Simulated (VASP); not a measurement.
These are r2SCAN meta-GGA, VASP's PBE PAW potentials (set 64) (plane waves; VASP) values and carry that method's errors.

Gaps are without spin-orbit coupling.

Task: Order these relaxed crystals by band gap, smallest first: CsAu, Pm-3m (221); BeS, F-43m (216); CaF2, Fm-3m (225); MnF2, P4_2/mnm (136).

Result: CsAu, Pm-3m (221) (1.31 eV), MnF2, P4_2/mnm (136) (3.01 eV), BeS, F-43m (216) (3.61 eV), CaF2, Fm-3m (225) (7.97 eV)
